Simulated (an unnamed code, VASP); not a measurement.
**Cross-check of Zr3C2O2 between VASP and the unnamed code**

Aim: how closely do two programs agree when they are given the same cell, functional and k mesh? Of the first pair: The structure shown is the start of the unnamed-code relaxation below; VASP solves that cell, so the two are compared at the walk's first step.

Main program and level: unnamed code; plane waves, with VASP 6.6.1 beside it; LDA.

### Step 1. The structure

The cell holds 7 atoms: 2 O, 3 Zr and 2 C. Cell: a = 3.300 Å, b = 3.300 Å, c = 21.700 Å, α = 90.0°, β = 90.0°, γ = 120.0°. It derives from Zr3C2. Kind MXene sheet; termination O; lattice typed, then relaxed in the plane. Vacuum lies along c.

### Step 2. The unnamed code: relaxation, LDA

The unnamed code runs on its default PAW (the set named soft_2) files.

The two programs are compared at the cell with which this relaxation starts, whose forces are those of its first step.

Contents of input.yaml:

```yaml
crystal:
  lattice:
    - [3.3, 0.0, 0.0]
    - [-1.65, 2.8578838325, 0.0]
    - [0.0, 0.0, 21.7]
  atoms:
    - { symbol: O, position: [0.666666667, 0.333333333, 0.65437788] }
    - { symbol: Zr, position: [0.333333333, 0.666666667, 0.610599078] }
    - { symbol: C, position: [0.0, 0.0, 0.555299539] }
    - { symbol: Zr, position: [0.666666667, 0.333333333, 0.5] }
    - { symbol: C, position: [0.333333333, 0.666666667, 0.444700461] }
    - { symbol: Zr, position: [0.0, 0.0, 0.389400922] }
    - { symbol: O, position: [0.666666667, 0.333333333, 0.34562212] }
kpoints:
  mp_grid: { grid: [12, 12, 1] }
scf:
  occupations: { method: fermi_dirac, width: 0.05 }
  n_extra_bands: 8
hamiltonian:
  xc: lda
  pseudopotentials: { kind: paw }
output:
  forces: true
  write_potential: true
  volumetric_format: []
relax:
  f_tol: 0.03
  max_steps: 45
  cell: { fix: [c, alpha, beta] }
```

On the command line:

```console
$ dft run input.yaml --threads 8 --pin off --max-ram 22528MiB --backend cpu --events-out ev --progress --plain --runs-dir out
```

Numbers of over 12 decimals in the logs are rounded to 6 here.

Output:

```text
scf.n_extra_bands = 8 over 28 filled bands (N_el = 56.0): the run solves 36 bands
Engine: dft, aarch64-unknown-linux-gnu
Pseudopotentials: kind: paw
Pseudopotential: O, paw, valence charge 6, recommended cutoff 420 eV (normal), O.paw
Pseudopotential: Zr, paw, valence charge 12, recommended cutoff 420 eV (normal), Zr.paw
Pseudopotential: C, paw, valence charge 4, recommended cutoff 420 eV (normal), C.paw
Functional definition: SPW92
  exchange = slater_x
  correlation = pw_c
Crystal: 7 atoms, lattice volume = 204.653 Å³
Basis set: ecut = 420 eV, 4057 PW (Γ)
Bands: 36, of which v1, the nominal top of the filled ones, is band 28 counted from 1 (27 counted from 0)
Symmetry: 12 space group operations
Space group: P-3m1 (ITA 164), of the structure as read, at distance tolerance 5.9e-5 Å
k-points: 19 of 144
Non-local potential: O, projectors of the file, l = 0: 2, l = 1: 2, l = 2: 1
Non-local potential: Zr, projectors of the file, l = 0: 3, l = 1: 2, l = 2: 2, l = 3: 2
Non-local potential: C, projectors of the file, l = 0: 2, l = 1: 2, l = 2: 1
PAW form: soft (Blöchl's): semilocal exchange-correlation on the pseudo side does not see the compensation charge
PAW frozen core: O, regenerated for the run's functional, and the local potential with it (the file was generated under x = pbe(κ = 0.804, μ = 0.219515), c = pbe(β = 0.066725))
PAW frozen core: Zr, regenerated for the run's functional, and the local potential with it (the file was generated under x = pbe(κ = 0.804, μ = 0.219515), c = pbe(β = 0.066725))
PAW frozen core: C, regenerated for the run's functional, and the local potential with it (the file was generated under x = pbe(κ = 0.804, μ = 0.219515), c = pbe(β = 0.066725))
PAW one-centre angular grid: O, 110 points (default); XC on 64 Gauss nodes
PAW one-centre angular grid: Zr, 590 points (default); XC on 64 Gauss nodes
PAW one-centre angular grid: C, 110 points (default); XC on 64 Gauss nodes
Initial density: superposition of atomic densities (neutral atoms: chi_scale 0, normalization atom), corrected by the library's trained network
Initial wavefunctions: pseudopotential atomic-orbital guess
Functional: x = slater, c = lda
SCF iter   1: F=—  HF=-13835.674587 eV  |F-HF|=—  |Δ(HF+E_count)|=         —  Δρ=9.22e-3  dr2=1.79e-1  ethr=1.77e-3  ⟨swp⟩=6.7  Hψ=3232  notcnv=0  defer=18
preconditioner: auto → LDOS  [metal: Δε(μ)=0.051 eV  Ē_g=16.566 eV  σ=0.050 eV  W_gap=0.25  n_scr=14 (ndim 8)  ℏωp=18.4 eV  f_vac=0.576  D(μ)=1.16/eV (n_scr^D=6)  β→1.0]
SCF iter   2: F=—  HF=-13835.696087 eV  |F-HF|=—  |Δ(HF+E_count)|=   2.15e-2  Δρ=1.04e-2  dr2=2.59e-1  ethr=3.20e-4  ⟨swp⟩=4.0  Hψ=1852  notcnv=0  defer=42
SCF iter   3: F=—  HF=-13835.637621 eV  |F-HF|=—  |Δ(HF+E_count)|=   5.85e-2  Δρ=1.31e-3  dr2=2.59e-3  ethr=3.20e-4  ⟨swp⟩=2.2  Hψ=1059  notcnv=0  defer=42
SCF iter   4: F=—  HF=-13835.637476 eV  |F-HF|=—  |Δ(HF+E_count)|=   1.45e-4  Δρ=1.89e-4  dr2=1.27e-4  ethr=4.62e-6  ⟨swp⟩=3.3  Hψ=1459  notcnv=0  defer=42
SCF iter   5: F=—  HF=-13835.637495 eV  |F-HF|=—  |Δ(HF+E_count)|=   1.87e-5  Δρ=2.95e-5  dr2=1.35e-6  ethr=2.27e-7  ⟨swp⟩=2.1  Hψ=894  notcnv=0  defer=42
SCF iter   6: F=—  HF=-13835.637369 eV  |F-HF|=—  |Δ(HF+E_count)|=   1.26e-4  Δρ=8.88e-6  dr2=1.69e-7  ethr=1.79e-10  ⟨swp⟩=13.0  Hψ=6325  notcnv=0
SCF iter   7: F=-13835.637369 eV  HF=-13835.637369 eV  |F-HF|=1.63e-8  |Δ(HF+E_count)|=   4.56e-7  Δρ=3.12e-6  dr2=2.89e-8  ethr=1.79e-10  ⟨swp⟩=11.4  Hψ=5501  notcnv=0
SCF 1 converged in 7 iterations: F = -13835.637369 eV  dr2 = 2.89e-8
  greatest PAW one-centre occupation: 0.997 electrons in one spin orbital (limit 2), on the Zr atom at site 3 (counted from 0), in its partial waves of l = 0
relax step   1: F+E_penalty+E_count = -13835.63736944 eV  Δ(F+E_penalty+E_count) = +0.000e0 eV  max|allowed force component| = 4.611e0 eV/Å  Δτ_max = 0.0000 Å  P = +5.690 GPa  Ω = 204.653 Å³  fix = [c, alpha, beta]  reactions: c +13.605 GPa  (7 SCF iters, dr2 threshold 1.00e-7 eV, accepted)
[...]
relax step   6: F+E_penalty+E_count = -13836.90947352 eV  Δ(F+E_penalty+E_count) = -9.698e-5 eV  max|allowed force component| = 8.116e-4 eV/Å  Δτ_max = 0.0011 Å  P = +0.005 GPa  Ω = 200.240 Å³  energy of the carried Pulay correction = +6.143e-3 eV  fix = [c, alpha, beta]  reactions: c +0.010 GPa  (5 SCF iters, dr2 threshold 6.08e-8 eV, accepted)
[...]
relax step   7: F+E_penalty+E_count = -13836.90380245 eV  Δ(F+E_penalty+E_count) = +5.671e-3 eV  max|allowed force component| = 1.529e-3 eV/Å  Δτ_max = 0.0000 Å  P = -0.031 GPa  Ω = 200.240 Å³  fix = [c, alpha, beta]  reactions: c -0.004 GPa  stress off target by 4.44e-2 GPa on what of the cell is left free  SCF on the basis re-selected at this cell (its energy is not comparable with the rows above)  (7 SCF iters)
basis re-selected at this cell: Δ(F+E_penalty+E_count) = +5.671e-3 eV, ΔP = -0.036 GPa vs the last step (what re-selecting the basis moved, of the pressure what is left beyond the Pulay correction that the steps carried, after the strain that the cell walked since its last selection, with what the two solves' SCF thresholds leave and, on support functions, any second-order correction that the steps lacked; it is no m [...]
WARN: The output density's exchange-correlation potential varies sharply where the density is thin. Do not read a vacuum level from v_tot or v_xc, or from such a field of the output density. On a cell that repeats whose density bears no net charge and no dipole along the vacuum's axis use v_es (v_loc + v_h of the components); under efield.dipole_correction with no amplitude use v_es + v_field, which holds any externa [...]
SCF converged after 7 iterations
Free energy (F): -13836.903802 eV
Harris-Foulkes:  -13836.903802 eV  (|F-HF|=4.73e-11)
Internal energy: -13836.897721 eV  (E = F + TS)
E sigma→0 (E₀):  -13836.900762 eV
Entropy (-TS):   -0.006081 eV (-0.869 meV/atom)
Fermi energy:    2.839604 eV
--- Per-component energies (eV) ---
  E_band       = -798.896856
  E_kinetic    = 1536.628218
  E_local      = -41629.035886  (includes V_loc(G=0)·N_el)
  E_nonlocal   = 398.939345
  E_hartree    = 20057.106682
  E_xc         = -728.132045
  E_vxc        = -885.065006  (∫ρ·V_xc dr)
  E_paw        = -9021.752718  (= ΣΔE_a)
  E_vpaw       = -334.581930  (= ΣTr[D̂ρ^β])
  E_aug_tail   = 0.005099  (compensation charges beyond the density's cutoff)
  E_ewald      = 15547.912873
  E_core_change = 1.430711  (= ΣΔE_core)
  E_smearing   = -0.006081  (= −TS)
  E_closure    = -0.000000  (closes the sum)
  Σ components = -13836.903802   (vs F -13836.903802, Δ=0.00e0)
--- Forces (eV/Å), atoms counted from 1 ---
  atom   1  O      0.00000000    -0.00000000     0.00129720
  atom   2  Zr     0.00000000    -0.00000000    -0.00152924
  atom   3  C     -0.00000000     0.00000000    -0.00032403
  atom   4  Zr    -0.00000000    -0.00000000     0.00000000
  atom   5  C      0.00000000    -0.00000000     0.00032403
  atom   6  Zr     0.00000000     0.00000000     0.00152924
  atom   7  O     -0.00000000     0.00000000    -0.00129720
  max |Σ_I F_I| component: 5.78e-18 eV/Å
--- Stress (GPa, compression-positive) ---
       -0.044382       0.000000      -0.000000
        0.000000      -0.044382       0.000000
       -0.000000       0.000000      -0.003564
  P = ⅓ Tr σ = -0.0308 GPa (-0.308 kbar)
--- Band table (eV; the first three rows and the last of 19) ---
  k-point 0: bands = [... 24 lower, 0.9910, 2.3279, 3.1511, 3.1511, 4.3801, 4.3801, 4.5070, 5.1906, ... 4 higher]
  k-point 1: bands = [... 24 lower, 1.0005, 2.4042, 2.4389, 2.7660, 4.1736, 4.7442, 4.8917, 5.3381, ... 4 higher]
  k-point 2: bands = [... 24 lower, 0.9916, 1.3402, 2.1998, 2.2619, 3.7260, 5.0871, 5.1363, 5.6685, ... 4 higher]
  k-point 18: bands = [... 24 lower, 0.0102, 0.4960, 0.4960, 0.8172, 5.2411, 5.2411, 5.8429, 5.8429, ... 4 higher]
--- Relaxed structure (6 steps of the walk, 6 accepted, 1 SCFs on fresh bases) ---
  F+E_penalty+E_count = -13836.90380245 eV   max|allowed force component| = 1.529e-3 eV/Å   (the final SCF, on the basis selected at the relaxed cell)
  cell:  # Å, volume = 200.2400 Å³
    - [3.264226, 0.0, 0]
    - [-1.632113, 2.826902, 0]
    - [0, 0, 21.7]
  atoms:
    - { symbol: O, position: [0.666667, 0.333333, 0.667496] }
    - { symbol: Zr, position: [0.333333, 0.666667, 0.625991] }
    - { symbol: C, position: [1.5355452293473402e-17, -2.907726968487035e-17, 0.562021] }
    - { symbol: Zr, position: [0.666667, 0.333333, 0.5] }
    - { symbol: C, position: [0.333333, 0.666667, 0.437979] }
    - { symbol: Zr, position: [4.5925130768115426e-18, -2.907726968487035e-17, 0.374009] }
    - { symbol: O, position: [0.666667, 0.333333, 0.332504] }
```

The job ended after 7.8 s (8 threads of Arm Neoverse V2, shared host; peak memory 0.79 GiB).

The column dr2 measures how far the density is from self-consistency, as an energy; F and HF (Harris–Foulkes) agree once it is small.

### Step 3. VASP: single point, LDA, start cell, pair 1

The same cell, functional (in two slightly different forms), mesh and smearing now go to VASP, with its own data sets.

Lines of VASP's logs that name or quote its potential files are left out.

Contents of INCAR:

```
SYSTEM = Zr3C2O2
PREC = Accurate
ENCUT = 520
EDIFF = 1E-06
NELM = 120
ISMEAR = -1
SIGMA = 0.05
LREAL = .FALSE.
ALGO = Normal
GGA = CA
NBANDS = 35
LASPH = .TRUE.
LORBIT = 11
LWAVE = .FALSE.
LCHARG = .FALSE.
ISIF = 2
GGA_COMPAT = .FALSE.
KPAR = 2
```

Contents of POSCAR:

```
Zr3C2O2
1.0
    3.3000000000      0.0000000000      0.0000000000
   -1.6500000000      2.8578840000      0.0000000000
    0.0000000000      0.0000000000     21.7000000000
O Zr C
2 3 2
Direct
    0.6666666667      0.3333333333      0.6543778802
    0.6666666667      0.3333333333      0.3456221198
    0.3333333333      0.6666666667      0.6105990783
    0.6666666667      0.3333333333      0.5000000000
    0.0000000000      0.0000000000      0.3894009217
    0.0000000000      0.0000000000      0.5552995392
    0.3333333333      0.6666666667      0.4447004608
```

Contents of KPOINTS:

```
Automatic mesh
0
Gamma
12 12 1
0 0 0
```

Potentials, in the order of the species: O, Zr_sv and C (LDA family, release 64).

On the command line:

```console
$ mpirun -np 2 vasp_std
```

Output:

```text
[banner, memory and clock lines left out]
running    2 mpi-ranks, on    1 nodes
 distrk:  each k-point on    1 cores,    2 groups
 distr:  one band on    1 cores,    1 groups

 POSCAR found type information on POSCAR O ZrC
 POSCAR found :  3 types and       7 ions
 LDA part: xc-table for (Slater(with rela. corr.)+CA(PZ))
 , standard interpolation
 POSCAR, INCAR and KPOINTS ok, starting setup
 FFT: planning ... GRIDC
 FFT: planning ... GRID_SOFT
 FFT: planning ... GRID
 WAVECAR not read
 entering main loop
       N       E                     dE             d eps       ncg     rms          rms(c)
DAV:   1     0.598282036647E+03    0.59828E+03   -0.29575E+04  1466   0.145E+03
DAV:   2    -0.248707176429E+02   -0.62315E+03   -0.61323E+03  1664   0.428E+02
DAV:   3    -0.794775282184E+02   -0.54607E+02   -0.54043E+02  1894   0.112E+02
DAV:   4    -0.845402675691E+02   -0.50627E+01   -0.50562E+01  2372   0.294E+01
DAV:   5    -0.847554755060E+02   -0.21521E+00   -0.21519E+00  1924   0.490E+00    0.455E+01
DAV:   6    -0.719385038934E+02    0.12817E+02   -0.88086E+01  1462   0.415E+01    0.199E+01
DAV:   7    -0.716748351728E+02    0.26367E+00   -0.12496E+01  2033   0.201E+01    0.106E+01
DAV:   8    -0.713857961622E+02    0.28904E+00   -0.27537E+00  1752   0.917E+00    0.219E+00
DAV:   9    -0.713489956228E+02    0.36801E-01   -0.34509E-01  1721   0.326E+00    0.835E-01
DAV:  10    -0.713485743648E+02    0.42126E-03   -0.54830E-02  1980   0.142E+00    0.415E-01
DAV:  11    -0.713465527218E+02    0.20216E-02   -0.21695E-02  1705   0.811E-01    0.171E-01
DAV:  12    -0.713461258869E+02    0.42683E-03   -0.23898E-03  1748   0.298E-01    0.615E-02
DAV:  13    -0.713470820639E+02   -0.95618E-03   -0.14590E-03  1588   0.164E-01    0.428E-02
DAV:  14    -0.713477338971E+02   -0.65183E-03   -0.25001E-04  1700   0.629E-02    0.329E-02
DAV:  15    -0.713483825634E+02   -0.64867E-03   -0.19609E-04  1476   0.412E-02    0.130E-02
DAV:  16    -0.713486199420E+02   -0.23738E-03   -0.31764E-05  1508   0.230E-02    0.834E-03
DAV:  17    -0.713487292180E+02   -0.10928E-03   -0.92640E-06  1228   0.146E-02    0.441E-03
DAV:  18    -0.713487594829E+02   -0.30265E-04   -0.51965E-06  1228   0.794E-03    0.450E-03
DAV:  19    -0.713487892730E+02   -0.29790E-04   -0.14185E-06  1172   0.472E-03    0.121E-03
DAV:  20    -0.713488154264E+02   -0.26153E-04   -0.12619E-06  1220   0.296E-03    0.111E-03
DAV:  21    -0.713488380570E+02   -0.22631E-04   -0.13989E-06  1212   0.373E-03    0.561E-04
DAV:  22    -0.713488395990E+02   -0.15420E-05   -0.61906E-08   836   0.120E-03    0.328E-04
DAV:  23    -0.713488404644E+02   -0.86536E-06   -0.40624E-08   836   0.919E-04
   1 F= -.71348840E+02 E0= -.71344152E+02  d E =-.937608E-02
```

[end of part 1 of 2]

[Lines on the potential files, build, host, timing and source positions are cut from VASP's logs without a mark.]

[Logs are printed without paths, hosts, clocks, repeated set-up lines and the standing remarks that a program may print on its own settings, such as how far it seeks lower states.]

[Hosts, paths, dates, database ids (printed as entryN), source tags and the programs' standing remarks are cut or masked in the printed files.]

[VASP runs that did not converge can be left out without a line of their own.]
